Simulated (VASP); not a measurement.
These are PBE GGA, VASP's PBE PAW potentials (set 64) (plane waves; VASP) values and carry that method's errors.

A VASP calculation is set up with these files.

POSCAR:
```
Ga32As31Sb
1
   11.5222104212    -0.0000000000    -0.0000000000
   -0.0000000000    11.5222104212     0.0000000000
    0.0000000000     0.0000000000    11.5222104212
Ga As Sb
32 31 1
Direct
  0.5000000000   0.0000000000   0.0000000000
  0.7500000000   0.2500000000   0.0000000000
  0.7500000000   0.0000000000   0.2500000000
  0.0000000000   0.0000000000   0.0000000000
  0.2500000000   0.2500000000   0.0000000000
  0.5000000000   0.5000000000   0.0000000000
  0.7500000000   0.7500000000   0.0000000000
  0.2500000000   0.0000000000   0.2500000000
  0.4978500000   0.2461890000   0.2537800000
  0.7490360000   0.4989270000   0.2513410000
  0.5000000000   0.0000000000   0.5000000000
  0.7523860000   0.2483360000   0.5042320000
  0.7500000000   0.0000000000   0.7500000000
  0.0000000000   0.5000000000   0.0000000000
  0.2500000000   0.7500000000   0.0000000000
  0.0000000000   0.2500000000   0.2500000000
  0.2500000000   0.5000000000   0.2500000000
  0.5000000000   0.7500000000   0.2500000000
  0.0000000000   0.0000000000   0.5000000000
  0.2500000000   0.2500000000   0.5000000000
  0.4995300000   0.4975620000   0.5034130000
  0.7500000000   0.7500000000   0.5000000000
  0.2500000000   0.0000000000   0.7500000000
  0.5000000000   0.2500000000   0.7500000000
  0.7500000000   0.5000000000   0.7500000000
  0.0000000000   0.7500000000   0.2500000000
  0.0000000000   0.5000000000   0.5000000000
  0.2500000000   0.7500000000   0.5000000000
  0.0000000000   0.2500000000   0.7500000000
  0.2500000000   0.5000000000   0.7500000000
  0.5000000000   0.7500000000   0.7500000000
  0.0000000000   0.7500000000   0.7500000000
  0.6250000000   0.1250000000   0.1250000000
  0.8750000000   0.3750000000   0.1250000000
  0.8750000000   0.1250000000   0.3750000000
  0.1250000000   0.1250000000   0.1250000000
  0.3750000000   0.3750000000   0.1250000000
  0.6250000000   0.6250000000   0.1250000000
  0.8750000000   0.8750000000   0.1250000000
  0.3750000000   0.1250000000   0.3750000000
  0.8750000000   0.6250000000   0.3750000000
  0.6250000000   0.1250000000   0.6250000000
  0.8750000000   0.3750000000   0.6250000000
  0.8750000000   0.1250000000   0.8750000000
  0.1250000000   0.6250000000   0.1250000000
  0.3750000000   0.8750000000   0.1250000000
  0.1250000000   0.3750000000   0.3750000000
  0.3750000000   0.6250000000   0.3750000000
  0.6250000000   0.8750000000   0.3750000000
  0.1250000000   0.1250000000   0.6250000000
  0.3750000000   0.3750000000   0.6250000000
  0.6250000000   0.6250000000   0.6250000000
  0.8750000000   0.8750000000   0.6250000000
  0.3750000000   0.1250000000   0.8750000000
  0.6250000000   0.3750000000   0.8750000000
  0.8750000000   0.6250000000   0.8750000000
  0.1250000000   0.8750000000   0.3750000000
  0.1250000000   0.6250000000   0.6250000000
  0.3750000000   0.8750000000   0.6250000000
  0.1250000000   0.3750000000   0.8750000000
  0.3750000000   0.6250000000   0.8750000000
  0.6250000000   0.8750000000   0.8750000000
  0.1250000000   0.8750000000   0.8750000000
  0.6254130000   0.3791350000   0.3785160000
```

KPOINTS:
```
Regular mesh
0
Gamma
  1 1 1
0 0 0
```

**INCAR**
```
! general
SYSTEM =Ga32As31Sb
PREC   =Normal
ENCUT  =400   ! plane-wave cut-off (eV)
LREAL  =Auto   ! projection in real space or not
LASPH  =.TRUE.
ISYM   =0
NELECT =254.0

! electronic loop
EDIFF  =1E-5
NELM   =100   ! most electronic steps
NELMIN =4
ALGO   =Fast
LMAXMIX=4   ! l cut-off of mixed one-centre charges

! smearing
ISMEAR =0   ! Gaussian
SIGMA  =0.05   ! width (eV)

! functional
GGA    =PE   ! PBE

! ions
IBRION =2
NSW    =60   ! most ionic steps
ISIF   =2   ! forces and stress, cell fixed
EDIFFG =-0.03   ! ionic stop

! output
LWAVE  =.FALSE.
LCHARG =.FALSE.
```

POTCAR, in this order: Ga As Sb (PBE.64 set). Program: vasp_gam.

The cell is charged, with a uniform compensating background. The supercell is sampled at Γ alone, which is coarse: total energies, pressure and levels can be off, energies of defects by several tenths of an eV.

Q: What does the run give for the energy per atom (σ→0)?

A: 
| Property | Result |
|---|---|
| energy per atom (σ→0) | -4.106 eV/atom |

OSZICAR:
```
...
RMM:   4    -0.262844368329E+03   -0.27872E-06   -0.35536E-06   156   0.353E-03
  11 F= -.26284437E+03 E0= -.26280639E+03  d E =-.215207E-02
       N       E                     dE             d eps       ncg     rms          rms(c)
DAV:   1    -0.262844756741E+03   -0.38869E-03   -0.19769E-02   336   0.267E-01    0.515E-02
RMM:   2    -0.262844852399E+03   -0.95657E-04   -0.12925E-03   320   0.665E-02    0.181E-02
RMM:   3    -0.262844872396E+03   -0.19998E-04   -0.21817E-04   340   0.273E-02    0.113E-02
RMM:   4    -0.262844872180E+03    0.21605E-06   -0.26930E-05   212   0.104E-02
  12 F= -.26284487E+03 E0= -.26280690E+03  d E =-.503851E-03
```

The cell is a supercell with a defect, built from GaAs (zinc blende): Sb_As, charge +2. Sb has as many valence electrons as As, so the two missing electrons leave holes at the top of the valence band rather than in a level of the defect. The run is not spin-polarised, so no state with unpaired spins was tried.
